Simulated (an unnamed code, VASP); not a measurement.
## Cu (generalised stacking fault on (111) of Cu) in two plane-wave programs

One calculation is typed for both programs; each brings its own data sets. How far apart do they land? The cell is taken from a series of runs on this material, whose earlier steps may have relaxed, scaled, displaced or heated it; both programs get it as it stands.

Program: the unnamed code. Level of theory: plane waves, with VASP 6.6.1 beside it; r2SCAN. Results are calculated unless marked as measured.

**1. The starting structure**

The cell holds 12 atoms: 12 Cu. Its edges and angles: a = 2.570 Å, b = 2.570 Å, c = 25.188 Å, α = 90.9°, β = 89.1°, γ = 120.0°. It derives from Cu. 48 atoms of Cu, stacked on (1 1 1); one fault a cell: the periodic image above is shifted rigidly by 0.445 A along the in-plane vector of length 4.452 A (<112> type); atoms relaxed along the normal alone with the MACE-MP-0b2 potential. Lattice constants are starting values near those of PBE. Folded to one surface cell (a quarter of the atoms). The structure's axis is c.

Structure file:

```xyz
12
Lattice="2.5703 0.0000 0.0000 -1.2852 2.2260 0.0000 0.3856 -0.2226 25.1840" Properties=species:S:1:pos:R:3 pbc="T T T"
Cu    2.5703    0.0000    5.0167
Cu    0.0000    1.4840    7.1058
Cu    1.2851    0.7420    9.2024
Cu    2.5703    0.0000   11.2997
Cu    0.0000    1.4840   13.3969
Cu    1.2852    0.7420   15.4941
Cu    2.5703    0.0000   17.5912
Cu    0.0000    1.4840   19.6884
Cu    1.2851    0.7420   21.7856
Cu    2.5703    0.0000   23.8829
Cu   -0.3856    1.7066    0.7954
Cu    0.8996    0.9646    2.8846
```

**2. VASP: single point, r2SCAN**

A single point takes one fixed geometry, so differences don't come from the geometry; what else differs is listed under the comparison.

Lines of VASP's logs that name or quote its potential files are left out.

Contents of INCAR:

```
SYSTEM = Cu
PREC = Accurate
ENCUT = 580
EDIFF = 1E-06
NELM = 120
ISMEAR = -1
SIGMA = 0.1
LREAL = .FALSE.
ALGO = Normal
METAGGA = R2SCAN
LASPH = .TRUE.
NBANDS = 81
LORBIT = 11
LWAVE = .FALSE.
LCHARG = .FALSE.
ISIF = 2
GGA_COMPAT = .FALSE.
LMIXTAU = .TRUE.
KPAR = 2
```

Contents of POSCAR:

```
Cu
1.0
    2.5703400000      0.0000000000      0.0000000000
   -1.2851600000      2.2259800000      0.0000000000
    0.3855500000     -0.2226000000     25.1840200000
Cu
12
Direct
    0.9800700000      0.0199300000      0.1992000000
    0.3051100000      0.6948900000      0.2821550000
    0.6301200000      0.3698800000      0.3654050000
    0.9551300000      0.0448700000      0.4486850000
    0.2801300000      0.7198700000      0.5319600000
    0.6051400000      0.3948600000      0.6152350000
    0.9301400000      0.0698600000      0.6985050000
    0.2551500000      0.7448500000      0.7817800000
    0.5801500000      0.4198500000      0.8650550000
    0.9051600000      0.0948400000      0.9483350000
    0.2301700000      0.7698300000      0.0315850000
    0.5552100000      0.4447900000      0.1145400000
```

Contents of KPOINTS:

```
Automatic mesh
0
Gamma
12 12 1
0 0 0
```

Potentials, in the order of the species: Cu (PBE family, release 64).

The run is started by

```
> mpirun -np 2 vasp_std
```

Numbers of over 12 decimals in the logs are rounded to 6 here.

The program printed:

```text
[banner, memory and clock lines left out]
running    2 mpi-ranks, on    1 nodes
 distrk:  each k-point on    1 cores,    2 groups
 distr:  one band on    1 cores,    1 groups

 POSCAR found type information on POSCAR Cu
 POSCAR found :  1 types and      12 ions
|                                                                             |
|               ----> ADVICE to this user running VASP <----                  |
|                                                                             |
|     You enforced a specific xc type in the INCAR file but a different       |
|     [... a line on the potential file left out ...]
|     I HOPE YOU KNOW WHAT YOU ARE DOING!                                     |
|                                                                             |

 LDA part: xc-table for (None), standard interpolation
 POSCAR, INCAR and KPOINTS ok, starting setup
 FFT: planning ... GRIDC
 FFT: planning ... GRID_SOFT
 FFT: planning ... GRID
 WAVECAR not read
 entering main loop
       N       E                     dE             d eps       ncg     rms          rms(c)
DAV:   1     0.132686669999E+04    0.13269E+04   -0.59950E+04  6966   0.327E+03
DAV:   2     0.985632081527E+02   -0.12283E+04   -0.11870E+04  6966   0.615E+02
DAV:   3    -0.145044132165E+03   -0.24361E+03   -0.22659E+03  6982   0.295E+02
DAV:   4    -0.160316257839E+03   -0.15272E+02   -0.14886E+02  7649   0.101E+02
DAV:   5    -0.160599091504E+03   -0.28283E+00   -0.28238E+00  7963   0.159E+01    0.270E+01
DAV:   6    -0.147393779403E+03    0.13205E+02   -0.12988E+02  7788   0.145E+02    0.144E+01
DAV:   7    -0.142514537066E+03    0.48792E+01   -0.21819E+01  8051   0.644E+01    0.235E+00
DAV:   8    -0.142002151635E+03    0.51239E+00   -0.47887E+00  8844   0.517E+01    0.268E+00
DAV:   9    -0.138136957765E+03    0.38652E+01   -0.23357E+00 13516   0.307E+01    0.142E+00
DAV:  10    -0.137316335989E+03    0.82062E+00   -0.37942E-01 10736   0.902E+00    0.127E+00
DAV:  11    -0.136715454337E+03    0.60088E+00   -0.12380E-01  7755   0.484E+00    0.750E-01
DAV:  12    -0.135965098485E+03    0.75036E+00   -0.37073E-02  8011   0.342E+00    0.243E-01
DAV:  13    -0.134777817009E+03    0.11873E+01   -0.48325E-02  7857   0.243E+00    0.181E-01
DAV:  14    -0.134129730607E+03    0.64809E+00   -0.66175E-03  9847   0.942E-01    0.186E-01
[...]
DAV:  32    -0.129790940450E+03   -0.54901E-02   -0.35192E-03  7070   0.388E-01    0.703E-02
DAV:  33    -0.129791189656E+03   -0.24921E-03   -0.86872E-05  7871   0.723E-02    0.596E-02
DAV:  34    -0.129791266180E+03   -0.76523E-04   -0.13833E-04  9158   0.841E-02    0.682E-02
DAV:  35    -0.129791213140E+03    0.53040E-04   -0.34569E-04  8004   0.224E-01    0.115E-02
DAV:  36    -0.129791125442E+03    0.87697E-04   -0.38688E-05  8000   0.494E-02    0.799E-03
DAV:  37    -0.129791257749E+03   -0.13231E-03   -0.26927E-05  9920   0.434E-02    0.964E-03
DAV:  38    -0.129791275168E+03   -0.17419E-04   -0.10195E-05  7321   0.258E-02    0.544E-03
DAV:  39    -0.129791275758E+03   -0.58944E-06   -0.17603E-06  4946   0.138E-02
   1 F= -.12979128E+03 E0= -.12972115E+03  d E =-.140246E+00
```

From OUTCAR (step 2):

```text
ion  position               nearest neighbor table
   1  0.980  0.020  0.199-  12 2.51  12 2.51   2 2.56   2 2.56   2 2.56
   2  0.305  0.695  0.282-   1 2.56   1 2.56   1 2.56   3 2.57   3 2.57   3 2.57
   3  0.630  0.370  0.365-   2 2.57   2 2.57   2 2.57   4 2.57   4 2.57   4 2.57
   4  0.955  0.045  0.449-   5 2.57   5 2.57   5 2.57   3 2.57   3 2.57   3 2.57
   5  0.280  0.720  0.532-   4 2.57   6 2.57   6 2.57   4 2.57   6 2.57   4 2.57
   6  0.605  0.395  0.615-   7 2.57   7 2.57   7 2.57   5 2.57   5 2.57   5 2.57
   7  0.930  0.070  0.699-   6 2.57   6 2.57   6 2.57   8 2.57   8 2.57   8 2.57
   8  0.255  0.745  0.782-   9 2.57   7 2.57   7 2.57   9 2.57   7 2.57   9 2.57
   9  0.580  0.420  0.865-   8 2.57   8 2.57   8 2.57  10 2.57  10 2.57  10 2.57
  10  0.905  0.095  0.948-  11 2.57  11 2.57  11 2.57   9 2.57   9 2.57   9 2.57
  11  0.230  0.770  0.032-  12 2.56  12 2.56  12 2.56  10 2.57  10 2.57  10 2.57
  12  0.555  0.445  0.115-   1 2.51   1 2.51  11 2.56  11 2.56  11 2.56

  LATTYP: Found a base centered monoclinic cell.
 ALAT       =     4.4519509443
 B/A-ratio  =     0.5773525496
 C/A-ratio  =     5.6577341112
 COS(beta)  =    -0.0176749601

 Subroutine GETGRP returns: Found  4 space group operations
 (whereof  2 operations were pure point group operations)

The static configuration has the point symmetry C_1h.
 The point group associated with its full space group is C_2h.

 Found     43 irreducible k-points:

   k-points           NKPTS =     43   k-points in BZ     NKDIM =     43   number of bands    NBANDS=     81

   dimension x,y,z NGX =    20 NGY =   20 NGZ =  200
   dimension x,y,z NGXF=    40 NGYF=   40 NGZF=  400

   ENCUT  =  580.0 eV  42.63 Ry    6.53 a.u.   5.05  5.05 49.46*2*pi/ulx,y,z

   NELECT =     132.0000    total number of electrons

 k-points in reciprocal lattice and weights: Automatic mesh
   0.00000000  0.00000000  0.00000000       0.007
   0.08333333 -0.00000000  0.00000000       0.028
   0.16666667  0.00000000  0.00000000       0.028
   0.25000000  0.00000000 -0.00000000       0.028
   0.33333333  0.00000000  0.00000000       0.028
   0.41666667  0.00000000 -0.00000000       0.028
   0.50000000  0.00000000 -0.00000000       0.014
   0.08333333  0.08333333  0.00000000       0.014
   0.16666667  0.08333333  0.00000000       0.028
[...]
-0.41666667  0.41666667  0.00000000       0.014
   0.50000000  0.50000000 -0.00000000       0.007

 average (electrostatic) potential at core
       1 -69.4642       2 -69.4777       3 -69.4745       4 -69.4752       5 -69.4751
       6 -69.4751       7 -69.4749       8 -69.4751       9 -69.4753      10 -69.4744
      11 -69.4775      12 -69.4643

 E-fermi :   7.1262

 k-point     1 :       0.0000    0.0000    0.0000
  band No.  band energies     occupation
    ...
     68       5.4130      2.00000
     69       5.4249      2.00000
     70       5.4588      2.00000
     71       5.5019      2.00000
     72       6.2013      1.99981
     73      11.0811      0.00000
     74      12.7413      0.00000
     75      12.7738      0.00000
     76      16.0605      0.00000
     77      16.1054      0.00000
    ...

 k-point     2 :       0.0833   -0.0000    0.0000
  band No.  band energies     occupation
    ...
     68       5.4634      2.00000
     69       5.5704      2.00000
     70       6.1484      1.99989
     71       6.2410      1.99971
     72       7.0591      1.32326
     73      11.1459      0.00000
     74      12.8709      0.00000
     75      12.9260      0.00000
     76      16.2231      0.00000
     77      16.2954      0.00000
    ...

 k-point     3 :       0.1667    0.0000    0.0000
  band No.  band energies     occupation
    ...
     66       5.4833      2.00000
     67       5.5406      2.00000
     68       5.7945      2.00000
     69       6.1525      1.99988
     70       7.0956      1.15202
     71       7.2815      0.34927
     72       8.4194      0.00000
     73      11.3681      0.00000
     74      13.3035      0.00000
     75      13.3917      0.00000
    ...

  Total       -5.9275726     -5.6308182     -5.8431574      0.2569748      0.1139549     -0.1973722
  in kB      -65.9098888    -62.6102162    -64.9712585      2.8573548      1.2670882     -2.1946221
  external PRESSURE =     -64.4971212 kB  Pullay stress =       0.0000000 kB

  energy-cutoff  :      580.00
  volume of cell :      144.09
      direct lattice vectors                 reciprocal lattice vectors
     2.570340000  0.000000000  0.000000000     0.389053588  0.224618420 -0.003970754
    -1.285160000  2.225980000  0.000000000     0.000000000  0.449240335  0.003970808
     0.385550000 -0.222600000 25.184020000     0.000000000  0.000000000  0.039707719

 POSITION                                       TOTAL-FORCE (eV/Angst)
 -----------------------------------------------------------------------------------
      2.57030      0.00002      5.01666        -0.096198      0.055540      0.002980
     -0.00002      1.48400      7.10580         0.004465     -0.002578      0.028126
      1.28515      0.74201      9.20237        -0.001634      0.000943      0.002520
      2.57033      0.00000     11.29969        -0.002376      0.001372     -0.000375
     -0.00002      1.48400     13.39689         0.001352     -0.000780     -0.000212
      1.28516      0.74200     15.49409         0.001028     -0.000593     -0.000216
      2.57030      0.00002     17.59116        -0.001028      0.000593      0.000216
     -0.00001      1.48400     19.68836        -0.001352      0.000780      0.000212
      1.28513      0.74202     21.78556         0.002376     -0.001372      0.000375
      2.57031      0.00001     23.88289         0.001634     -0.000943     -0.002520
     -0.38556      1.70660      0.79544        -0.004465      0.002578     -0.028126
      0.89961      0.96460      2.88458         0.096198     -0.055540     -0.002980
 -----------------------------------------------------------------------------------
    total drift:                               -0.012499      0.007214      0.001893

  FREE ENERGIE OF THE ION-ELECTRON SYSTEM (eV)
  ---------------------------------------------------
  free  energy   TOTEN  =      -129.7912757579 eV

  energy  without entropy=     -129.6510294424  energy(sigma->0) =     -129.72115260

 total charge
# of ion       s       p       d       tot
------------------------------------------
    1        0.451   0.384   9.193  10.028
    2        0.452   0.390   9.191  10.033
    3        0.452   0.389   9.191  10.031
    4        0.452   0.388   9.191  10.031
    5        0.452   0.388   9.191  10.031
    6        0.452   0.388   9.191  10.031
    7        0.452   0.388   9.191  10.031
    8        0.452   0.388   9.191  10.031
    9        0.452   0.388   9.191  10.031
   10        0.452   0.389   9.191  10.031
   11        0.452   0.390   9.191  10.033
   12        0.451   0.384   9.193  10.028
--------------------------------------------------
tot          5.420   4.655 110.293 120.368

[... 3 further parts left out ...]
```

The run ends at a pressure of -6.45 GPa, with forces up to 0.11 eV/Å.

(Continued in part 2 of 2.)

[Lines on the potential files, build, host, timing and source positions are cut from VASP's logs without a mark.]

[Logs are printed without paths, hosts, clocks, repeated set-up lines and the standing remarks that a program may print on its own settings, such as how far it seeks lower states.]

[Hosts, paths, dates, database ids (printed as entryN), source tags and the programs' standing remarks are cut or masked in the printed files.]

[VASP runs that did not converge can be left out without a line of their own.]
